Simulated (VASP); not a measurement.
# F-AlN-H chair bilayer, AA in VASP, part 2 of 3

How does F-AlN-H chair bilayer, AA behave as a surface?

VASP 6.6.1; PBE with D3(BJ); plane waves and PAW (H, N, Al, F).

So far. Step 3 (Going on with the relaxation): The run ended after 7 ionic steps, 0.005 eV below its first step, once forces and stress met EDIFFG = -0.02.

### 4. Potential and states of the slab

A static run writes the electrostatic potential without exchange and correlation (LVHAR), which is flat in the vacuum and gives the level to count from. The dipole correction cancels the field that unlike faces would set up across the vacuum.

The input, INCAR:

```
SYSTEM = AlHNF
PREC = Normal
ENCUT = 520
EDIFF = 1E-06
NELM = 120
ISMEAR = -1
SIGMA = 0.05
LREAL = .FALSE.
ALGO = Fast
GGA = PE
IVDW = 12
NBANDS = 36
LORBIT = 11
LWAVE = .FALSE.
LCHARG = .TRUE.
LASPH = .TRUE.
IDIPOL = 3
LDIPOL = .TRUE.
DIPOL = 0.5 0.5 0.493
LVHAR = .TRUE.
LVACPOTAV = .TRUE.
LELF = .TRUE.
NEDOS = 1500
```

The input, POSCAR:

```
AlHNF
1.0
    3.1378718443      0.0000000000      0.0000000000
   -1.5689359221      2.7174767310      0.0000000000
    0.0000000000      0.0000000000     27.3800000000
H N Al F
2 2 2 2
Direct
    0.6666666667      0.3333333333      0.3437157299
    0.6666666667      0.3333333333      0.5327160484
    0.6666666667      0.3333333333      0.3813677534
    0.6666666667      0.3333333333      0.5702260715
    0.3333333333      0.6666666667      0.4042157601
    0.3333333333      0.6666666667      0.5935241601
    0.3333333333      0.6666666667      0.4648008102
    0.3333333333      0.6666666667      0.6539186917
```

The input, KPOINTS:

```
Automatic mesh
0
Gamma
12 12 1
0 0 0
```

The input, KPOINTS_OPT:

```
Line mode
14
Line-mode
Reciprocal
  0.00000000   0.00000000   0.00000000 GAMMA
  0.50000000   0.00000000   0.00000000 M

  0.50000000   0.00000000   0.00000000 M
  0.33333333   0.33333333   0.00000000 K

  0.33333333   0.33333333   0.00000000 K
  0.00000000   0.00000000   0.00000000 GAMMA
```

Potentials, in the order of the species: H, N, Al and F (PBE family, release 64).

Command:

```sh
$ mpirun -np 4 vasp_std
```

The program printed:

```text
[banner, memory and clock lines left out]
running    4 mpi-ranks, on    1 nodes
 distrk:  each k-point on    4 cores,    1 groups
 distr:  one band on    1 cores,    4 groups

 POSCAR found type information on POSCAR H N AlF
 POSCAR found :  4 types and       8 ions
 LDA part: xc-table for (Slater+PW92), standard interpolation
 POSCAR, INCAR and KPOINTS ok, starting setup
 FFT: planning ... GRIDC
 FFT: planning ... GRID_SOFT
 FFT: planning ... GRID
 WAVECAR not read
 entering main loop
       N       E                     dE             d eps       ncg     rms          rms(c)
DAV:   1     0.222564185129E+03    0.22256E+03   -0.12431E+04  1384   0.698E+02
DAV:   2    -0.277912129214E+02   -0.25036E+03   -0.23183E+03  1824   0.190E+02
DAV:   3    -0.541173524426E+02   -0.26326E+02   -0.26033E+02  1704   0.642E+01
DAV:   4    -0.545423234758E+02   -0.42497E+00   -0.42470E+00  1628   0.102E+01
DAV:   5    -0.545486935774E+02   -0.63701E-02   -0.63698E-02  1740   0.110E+00    0.145E+01
RMM:   6    -0.477109754988E+02    0.68377E+01   -0.12536E+01  1700   0.135E+01    0.517E+00
RMM:   7    -0.474285242549E+02    0.28245E+00   -0.10390E+00  1833   0.477E+00    0.375E+00
RMM:   8    -0.480665326297E+02   -0.63801E+00   -0.19730E-01  1926   0.229E+00    0.672E+00
RMM:   9    -0.472660483146E+02    0.80048E+00   -0.59514E-02  1845   0.107E+00    0.907E-01
RMM:  10    -0.472413605147E+02    0.24688E-01   -0.44855E-02  1837   0.827E-01    0.636E-01
RMM:  11    -0.472281678154E+02    0.13193E-01   -0.10506E-02  1891   0.435E-01    0.173E-01
RMM:  12    -0.472290798451E+02   -0.91203E-03   -0.26005E-03  1928   0.195E-01    0.106E-01
RMM:  13    -0.472297032966E+02   -0.62345E-03   -0.51021E-04  1913   0.109E-01    0.109E-01
RMM:  14    -0.472297263610E+02   -0.23064E-04   -0.14397E-04  1927   0.547E-02    0.639E-02
RMM:  15    -0.472297894724E+02   -0.63111E-04   -0.32467E-05  1920   0.226E-02    0.411E-02
RMM:  16    -0.472298760955E+02   -0.86623E-04   -0.25451E-05  1920   0.162E-02    0.713E-03
RMM:  17    -0.472299718797E+02   -0.95784E-04   -0.13865E-05  1915   0.115E-02    0.626E-03
RMM:  18    -0.472300276051E+02   -0.55725E-04   -0.74176E-06  1916   0.877E-03    0.834E-03
RMM:  19    -0.472300463683E+02   -0.18763E-04   -0.17680E-06  1733   0.434E-03    0.990E-03
RMM:  20    -0.472300511488E+02   -0.47805E-05   -0.10429E-06  1732   0.309E-03    0.326E-03
RMM:  21    -0.472300501792E+02    0.96958E-06   -0.26551E-07  1698   0.147E-03
|                                                                             |
|           W    W    AA    RRRRR   N    N  II  N    N   GGGG   !!!           |
|           W    W   A  A   R    R  NN   N  II  NN   N  G    G  !!!           |
|           W    W  A    A  R    R  N N  N  II  N N  N  G       !!!           |
|           W WW W  AAAAAA  RRRRR   N  N N  II  N  N N  G  GGG   !            |
|           WW  WW  A    A  R   R   N   NN  II  N   NN  G    G                |
|           W    W  A    A  R    R  N    N  II  N    N   GGGG   !!!           |
|                                                                             |
|     Did not find any points to average over, which means that no vacuum     |
|     field-free region was found. Please increase the size of  your cell     |
|     in the dimension of the dipole correction to obtain accurate            |
|     workfunction values.                                                    |
|                                                                             |

   1 F= -.47987627E+02 E0= -.47980798E+02  d E =-.136584E-01
 Start KPOINTS_OPT (optional k-point list driver)
k-point batch [1-19\42]
       N       E                     dE             ncg
DAV:   1    -0.235567600593E+04   -0.15875E+05     1376
DAV:   2    -0.619748204429E+04   -0.38418E+04     1728
DAV:   3    -0.670202687123E+04   -0.50454E+03     1716
DAV:   4    -0.671271352801E+04   -0.10687E+02     1704
DAV:   5    -0.671294904544E+04   -0.23552E+00     1812
DAV:   6    -0.671295570671E+04   -0.66613E-02     1852
DAV:   7    -0.671295588532E+04   -0.17861E-03     1888
DAV:   8    -0.671295588981E+04   -0.44956E-05     1592
DAV:   9    -0.671295589001E+04   -0.19736E-06     1216
[...]
k-point batch [39-42\42]
       N       E                     dE             ncg
DAV:   1     0.150209057991E+05   -0.62548E+03      288
DAV:   2     0.142120423079E+05   -0.80886E+03      352
DAV:   3     0.141008537604E+05   -0.11119E+03      344
DAV:   4     0.140988291252E+05   -0.20246E+01      352
DAV:   5     0.140987812686E+05   -0.47857E-01      408
DAV:   6     0.140987804581E+05   -0.81053E-03      436
DAV:   7     0.140987804455E+05   -0.12549E-04      416
DAV:   8     0.140987804451E+05   -0.37000E-06      308
```

Run time: 66 s. Hardware: 4 MPI ranks of AMD EPYC 7R43, shared host; peak memory 0.78 GiB; 4.3 min of CPU time.

From OUTCAR (step 4):

```text
  LATTYP: Found a hexagonal cell.
 ALAT       =     3.1378718443
 C/A-ratio  =     8.7256590959

The static configuration has the point symmetry C_3v.

 Found     19 irreducible k-points:

   k-points           NKPTS =     19   k-points in BZ     NKDIM =     19   number of bands    NBANDS=     36

   ENCUT  =  520.0 eV  38.22 Ry    6.18 a.u.   5.83  5.83 50.91*2*pi/ulx,y,z

   NELECT =      32.0000    total number of electrons

 dipolmoment           0.000000      0.000000      0.429543 electrons x Angstroem

 E-fermi :  -3.2140

 k-point     1 :       0.0000    0.0000    0.0000
  band No.  band energies     occupation
    ...
     13      -3.5802      1.99868
     14      -3.5802      1.99868
     15      -3.4848      1.99115
     16      -3.2375      1.23069
     17      -3.2375      1.23053
     18      -1.6109      0.00000
     19      -0.6683      0.00000
     20       0.3910      0.00000
     21       0.5591      0.00000
     22       2.3094      0.00000
    ...

 k-point     2 :       0.0833   -0.0000    0.0000
  band No.  band energies     occupation
    ...
     13      -3.8370      1.99999
     14      -3.6451      1.99964
     15      -3.4036      1.95589
     16      -3.2902      1.64236
     17      -3.2503      1.34788
     18      -1.4067      0.00000
     19      -0.4731      0.00000
     20       0.5313      0.00000
     21       0.7031      0.00000
     22       2.4796      0.00000
    ...

 Edisp (eV)   -0.75758

  Total       0.02087     0.02087    -0.14029     0.00000     0.00000    -0.00000
  in kB       0.14325     0.14325    -0.96271     0.00000     0.00000    -0.00000
  external pressure =       -0.23 kB  Pullay stress =        0.00 kB

  energy-cutoff  :      520.00
  volume of cell :      233.47
      direct lattice vectors                 reciprocal lattice vectors
     3.137871844  0.000000000  0.000000000     0.318687330  0.183994216  0.000000000
    -1.568935922  2.717476731  0.000000000     0.000000000  0.367988432  0.000000000
     0.000000000  0.000000000 27.380000000     0.000000000  0.000000000  0.036523009

 POSITION                                       TOTAL-FORCE (eV/Angst)
 -----------------------------------------------------------------------------------
      1.56894      0.90583      9.41094         0.000000     -0.000000      0.009308
      1.56894      0.90583     14.58577         0.000000     -0.000000      0.001450
      1.56894      0.90583     10.44185        -0.000000     -0.000000      0.004008
      1.56894      0.90583     15.61279         0.000000     -0.000000      0.006644
     -0.00000      1.81165     11.06743        -0.000000     -0.000000      0.000378
     -0.00000      1.81165     16.25069        -0.000000     -0.000000     -0.006491
     -0.00000      1.81165     12.72625         0.000000      0.000000     -0.005059
     -0.00000      1.81165     17.90429        -0.000000      0.000000     -0.010237
 -----------------------------------------------------------------------------------
    total drift:                                0.000001     -0.000017      0.001009

  FREE ENERGIE OF THE ION-ELECTRON SYSTEM (eV)
  ---------------------------------------------------
  free  energy   TOTEN  =       -47.9876270604 eV

  energy  without entropy=      -47.9739687008  energy(sigma->0) =      -47.98079788

 vacuum level on the upper side and lower side of the slab         8.097        -1.034

 total charge
# of ion       s       p       d       tot
------------------------------------------
    1        0.624   0.082   0.000   0.706
    2        0.628   0.083   0.000   0.711
    3        1.225   2.676   0.000   3.901
    4        1.222   2.676   0.000   3.897
    5        0.365   0.438   0.000   0.803
    6        0.364   0.439   0.000   0.803
    7        1.742   4.385   0.000   6.127
    8        1.745   4.356   0.000   6.101
--------------------------------------------------
tot          7.915  15.134   0.000  23.048

[... 3 parts as in an earlier step ...]

[... 6 further parts left out ...]
```

Numbers from this step:

| Property | Result |
| --- | --- |
| electronic cycles | 21 |
| Fermi energy | -3.214 eV |
| DOS at the Fermi level | 1.863 states/eV/cell |
| dipole moment | 0, 0, 0.4295 e·Å |
| vacuum levels | 8.097, -1.034 eV |
| work functions of the upper and lower face | 11.31, 2.180 eV |

The electronic bands at the labelled points (eV, zero at the Fermi level; # counts the bands kept):

| point | #9 | #10 | #11 | #12 | #13 | #14 | #15 | #16 |
| --- | --- | --- | --- | --- | --- | --- | --- | --- |
| Γ | -0.37 | -0.37 | -0.27 | -0.02 | -0.02 | 1.60 | 2.54 | 3.61 |
| 0.46 of the way | -1.49 | -0.76 | -0.66 | -0.12 | 0.88 | 2.83 | 3.51 | 4.20 |
| M | -1.59 | -1.21 | -1.19 | -0.25 | 2.38 | 3.90 | 4.68 | 6.01 |
| 0.46 of the way | -2.05 | -1.45 | -1.08 | -0.47 | 3.07 | 4.23 | 5.03 | 6.26 |
| K | -3.21 | -1.46 | -0.90 | -0.82 | 4.31 | 4.74 | 4.90 | 5.91 |
| 0.54 of the way | -1.58 | -1.11 | -0.61 | -0.27 | 1.21 | 3.23 | 3.72 | 4.48 |
| Γ | -0.37 | -0.37 | -0.27 | -0.02 | -0.02 | 1.60 | 2.54 | 3.61 |

Of the projections kept (H, N, Al, F), the largest for each band there; the rest of the weight can lie on other orbitals:

| point | #9 | #10 | #11 | #12 | #13 | #14 | #15 | #16 |
| --- | --- | --- | --- | --- | --- | --- | --- | --- |
| Γ | F 0.52 | F 0.52 | N 0.63 | F 0.59 | F 0.59 | N 0.56 | N 0.57 | Al 0.39 |
| M | F 0.86 | F 0.91 | N 0.66 | F 0.84 | Al 0.56 | N 0.41 | N 0.45 | Al 0.42 |
| K | N 0.70 | F 0.81 | F 0.93 | F 0.93 | N 0.39 | N 0.51 | N 0.50 | N 0.96 |
| Γ | F 0.52 | F 0.52 | N 0.63 | F 0.59 | F 0.59 | N 0.56 | N 0.57 | Al 0.39 |

The density of states has structure finer than the step of the table below, so its rows give means over 0.5 eV, whole bins alone (the curve runs from -12.0 to 7.93 eV). Peaks (eV: height): total -5.51: 6.13, -4.77: 6.73, -1.50: 5.16, -1.03: 5.57; H s -8.97: 0.317, -5.14: 0.211, -4.77: 0.353, 6.16: 0.0827; N s 2.33: 0.0752, 3.73: 0.0839, 6.25: 0.101, 7.37: 0.169; N p -8.69: 0.849, -5.51: 1.06, -4.58: 1.63, -1.12: 1.03; Al s -8.04: 0.190, -3.74: 0.171, 6.25: 0.232, 7.47: 0.385.

Means over bins of 0.093 eV. Table of density of states by energy, zero at the Fermi level; means over each step; values in states/eV/cell:

| energy (eV) | total | H s | N s | N p | Al s | Al p | F p |
| --- | --- | --- | --- | --- | --- | --- | --- |
| -10.5 | 0 | 0 | 0 | 0 | 0 | 0 | 0 |
| -10.0 | 0.0218 | 0.00375 | 1.1e-4 | 0.00706 | 0.00160 | 1.2e-4 | 9.9e-4 |
| -9.5 | 0.931 | 0.160 | 0.00534 | 0.308 | 0.0648 | 0.00877 | 0.0439 |
| -9.0 | 1.89 | 0.292 | 0.0123 | 0.654 | 0.123 | 0.0375 | 0.0949 |
| -8.5 | 1.87 | 0.209 | 0.0245 | 0.658 | 0.115 | 0.0595 | 0.0911 |
| -8.0 | 1.32 | 0.0332 | 0.0230 | 0.430 | 0.129 | 0.0457 | 0.0870 |
| -7.5 | 0.747 | 0.0106 | 0.0221 | 0.244 | 0.0528 | 0.0306 | 0.0626 |
| -7.0 | 0.870 | 0.00640 | 0.0190 | 0.253 | 0.0456 | 0.0434 | 0.152 |
| -6.5 | 2.13 | 0.0263 | 0.0270 | 0.311 | 0.0485 | 0.105 | 0.979 |
| -6.0 | 3.42 | 0.0279 | 0.0152 | 0.502 | 0.0144 | 0.194 | 1.70 |
| -5.5 | 4.81 | 0.0872 | 0.0306 | 0.879 | 0.0292 | 0.137 | 2.14 |
| -5.0 | 4.98 | 0.211 | 0.0141 | 0.970 | 0.0874 | 0.0839 | 2.18 |
| -4.5 | 4.77 | 0.318 | 0.0203 | 1.42 | 0.143 | 0.0855 | 1.29 |
| -4.0 | 1.59 | 0.101 | 0.0219 | 0.558 | 0.116 | 0.0556 | 0.100 |
| -3.5 | 1.09 | 0.0224 | 0.0238 | 0.374 | 0.0925 | 0.0422 | 0.0610 |
| -3.0 | 0.694 | 0.00594 | 0.0178 | 0.243 | 0.0414 | 0.0339 | 0.0515 |
| -2.5 | 0.740 | 0.00323 | 0.0145 | 0.246 | 0.0378 | 0.0389 | 0.0978 |
| -2.0 | 1.52 | 0.00876 | 0.0192 | 0.340 | 0.0475 | 0.0799 | 0.535 |
| -1.5 | 4.22 | 0.0213 | 0.0107 | 0.604 | 0.0224 | 0.257 | 2.20 |
| -1.0 | 4.52 | 0.0307 | 0.0203 | 0.816 | 0.00485 | 0.127 | 2.14 |
| -0.5 | 4.08 | 0.00694 | 0.0116 | 0.542 | 0.00291 | 0.0469 | 2.38 |
| 0.0 | 2.12 | 2.4e-4 | 0.0160 | 0.291 | 0.00399 | 0.00632 | 1.11 |
| 0.5 | 0.340 | 1.0e-4 | 0.0136 | 0.0219 | 0.00229 | 0.00162 | 0.00481 |
| 1.0 | 0.403 | 2.5e-4 | 0.0135 | 0.0269 | 0.00159 | 0.00266 | 0.00349 |
| 1.5 | 0.610 | 5.6e-4 | 0.0208 | 0.0374 | 0.00373 | 0.00537 | 0.00446 |
| 2.0 | 0.763 | 7.6e-4 | 0.0303 | 0.0338 | 0.00858 | 0.0118 | 0.00737 |
| 2.5 | 1.30 | 0.00119 | 0.0489 | 0.0448 | 0.0149 | 0.0522 | 0.0243 |
| 3.0 | 1.63 | 0.00561 | 0.0566 | 0.0743 | 0.0236 | 0.0537 | 0.0365 |
| 3.5 | 2.58 | 0.0349 | 0.0742 | 0.136 | 0.0340 | 0.115 | 0.0994 |
| 4.0 | 2.39 | 0.0478 | 0.0389 | 0.129 | 0.0251 | 0.0921 | 0.0636 |
| 4.5 | 1.79 | 0.0278 | 0.0358 | 0.0898 | 0.0288 | 0.0423 | 0.0223 |
| 5.0 | 1.86 | 0.0371 | 0.0326 | 0.106 | 0.0848 | 0.0477 | 0.0207 |
| 5.5 | 2.47 | 0.0480 | 0.0382 | 0.146 | 0.0940 | 0.0605 | 0.0305 |
| 6.0 | 3.08 | 0.0525 | 0.0614 | 0.248 | 0.104 | 0.0564 | 0.0514 |
| 6.5 | 3.40 | 0.0462 | 0.0595 | 0.377 | 0.168 | 0.0928 | 0.0555 |
| 7.0 | 2.92 | 0.0331 | 0.0607 | 0.113 | 0.0620 | 0.106 | 0.0621 |
| 7.5 | 3.74 | 0.0347 | 0.108 | 0.259 | 0.227 | 0.173 | 0.122 |

Zero at the Fermi level. Planar average of the electrostatic potential against height:

height (Å), planar average of the electrostatic potential (eV) and a bar from the least value:
```
        0        2.5 #####################
        1        2.2 #####################
        2        2.2 #####################
        3        2.2 #####################
        4        2.2 #####################
        5        2.2 ####################
        6        2.1 ####################
        7        2.0 ####################
        8        1.5 ####################
        9       -0.2 ##################
       10       -5.1 #############
       11      -17.6 
       12       -0.8 #################
       13       -0.3 ##################
       14        4.6 #######################
       15        1.8 ####################
       16      -13.6 ####
       17        1.4 ####################
       18        2.6 #####################
       19       11.1 ##############################
       20       11.3 ##############################
       21       11.3 ##############################
       22       11.3 ##############################
       23       11.3 ##############################
       24       11.3 ##############################
       25       11.3 ##############################
       26       11.3 ##############################
       27        9.2 ############################
```

Density of states in the PAW spheres, an atom over height of the layer and energy from the Fermi level.

Values in states/eV, 22 rows by 8 columns, each cell a mean:
```
0.01 0.04 0.00 0.00 0.00 0.00 0.00 0.00
0.01 0.03 0.00 0.00 0.00 0.29 0.01 1.02
0.00 0.01 0.00 0.00 0.01 0.53 0.04 2.61
0.00 0.00 0.00 0.00 0.03 0.66 0.08 2.11
0.00 0.00 0.00 0.00 0.04 0.92 0.19 2.02
0.00 0.00 0.00 0.00 0.03 0.54 0.28 2.31
0.00 0.00 0.00 0.00 0.01 0.35 0.13 0.64
0.00 0.00 0.00 0.00 0.01 0.27 0.08 0.14
0.00 0.00 0.00 0.00 0.01 0.30 0.09 0.08
0.00 0.00 0.00 0.01 0.01 0.26 0.07 0.04
0.00 0.00 0.00 0.01 0.03 0.40 0.14 0.06
0.00 0.01 0.00 0.02 0.07 0.51 0.17 0.07
0.01 0.33 0.01 0.40 0.27 0.76 0.18 0.08
0.01 0.68 0.05 2.08 0.34 0.75 0.18 0.10
0.02 0.57 0.09 2.01 0.18 0.35 0.08 0.05
0.05 0.85 0.15 2.22 0.06 0.11 0.02 0.01
0.03 0.54 0.17 1.58 0.01 0.02 0.00 0.00
0.02 0.36 0.20 1.69 0.01 0.03 0.00 0.00
0.02 0.29 0.12 0.62 0.01 0.02 0.00 0.00
0.01 0.28 0.09 0.14 0.00 0.00 0.00 0.00
0.01 0.23 0.07 0.06 0.00 0.00 0.00 0.00
0.03 0.39 0.14 0.08 0.00 0.00 0.00 0.00
```
Columns: height of the layer (Å) from 9.4 to 17.9 (not evenly spaced); rows upwards: energy from the Fermi level (eV) from -7.9 to 0.5.

Electrostatic potential energy in the ca plane at fractional y = 0.333, with atoms of H and N within 0.2 Å of it. With pseudopotentials it is smooth inside the atoms' cores, unlike the true potential.

Ten even steps from '0' (-39 eV) to '9' (8 eV), each cell a mean:
```
88888888887777777656677888888887667788999999
88888888887777645101677888887653006889999999
88888888887777522000477888887331004889999999
88888888887777655202677888887664016889999999
88888888887777777666677888888887777788999999
88888888888777777765567788888888776678999999
88888888888777777765557788888888765678999999
88888888888777777766567788888888776778999999
```
Columns run along c (16.0 Å, from fractional 0.14 to 0.73 of the cell; values clipped at the 3rd and 97th percentile), rows up along a (3.1 Å). Atoms in or near the plane, at fractional coordinates: H at (0.34, 0.67), H at (0.53, 0.67), N at (0.38, 0.67), N at (0.57, 0.67).

ELF in the ca plane at fractional y = 0.333, with atoms of H and N within 0.2 Å of it. It is the smooth field of the valence electrons, not physical close to the nuclei.

Values, 5 rows by 16 columns, each cell a mean:
```
0.00 0.00 0.08 0.09 0.20 0.09 0.60 0.73 0.67 0.09 0.09 0.36 0.71 0.77 0.13 0.12
0.00 0.00 0.00 0.07 0.09 0.19 0.94 0.59 0.61 0.05 0.01 0.72 0.72 0.59 0.13 0.01
0.00 0.00 0.00 0.01 0.08 0.08 0.63 0.74 0.68 0.09 0.09 0.39 0.72 0.77 0.13 0.13
0.00 0.00 0.00 0.04 0.17 0.09 0.08 0.36 0.34 0.32 0.41 0.04 0.28 0.42 0.24 0.49
0.00 0.00 0.07 0.18 0.37 0.04 0.07 0.33 0.31 0.33 0.44 0.04 0.26 0.38 0.25 0.51
```
Columns run along c (16.0 Å, from fractional 0.10 to 0.68 of the cell), rows up along a (3.1 Å). Atoms in or near the plane, at fractional coordinates: H at (0.34, 0.67), H at (0.53, 0.67), N at (0.38, 0.67), N at (0.57, 0.67).

Valence density in the ca plane at fractional y = 0.333, with atoms of H and N within 0.2 Å of it. It is the smooth field of the valence electrons, not physical close to the nuclei.

Ten steps, logarithmic in the rise over the least value, from '0' (0.0 e/Å³) to '9' (3.7 e/Å³), each cell a mean:
```
00000000000000000001245676422221112456764322
00000000000000000012578998521110124679986311
00000000000000000013689998531100125889996311
00000000000000000012467897521111124678985311
00000000000000000001235665422222112346664322
00000000000000000000123444333443211123443334
00000000000000000000012333233454210123333334
00000000000000000000123444323443211234443333
```
Columns run along c (16.0 Å, from fractional 0.07 to 0.65 of the cell), rows up along a (3.1 Å). Atoms in or near the plane, at fractional coordinates: H at (0.34, 0.67), H at (0.53, 0.67), N at (0.38, 0.67), N at (0.57, 0.67).

The map of layer states is cut here 0.5 eV above the Fermi level, so it leaves out the states above that.

The vacuum level lies 11.31 eV above the Fermi level at the upper face; the two faces differ by 9.13 eV, the step that the slab's dipole of 0.430 e·Å makes.

VASP counts the dipole in electrons times Å, so a positive number points the physical dipole along −c.

The program found no field-free point at its default tolerance, but its printed level agrees with the flat part of the planar average.

On this mesh the fine structure of the density of states is sampling noise, and high empty states may be cut by the number of bands.

(Continued in part 3 of 3.)

[Lines on the potential files, build, host, timing and source positions are cut from VASP's logs without a mark.]

[Logs are printed without paths, hosts, clocks, repeated set-up lines and the standing remarks that a program may print on its own settings, such as how far it seeks lower states.]

[Hosts, paths, dates, database ids (printed as entryN), source tags and the programs' standing remarks are cut or masked in the printed files.]

[Runs that stopped without an error message from VASP are left out.]

[In band tables of VASP the shares of atoms and orbitals are scaled to a sum of 1 inside the atoms' spheres.]
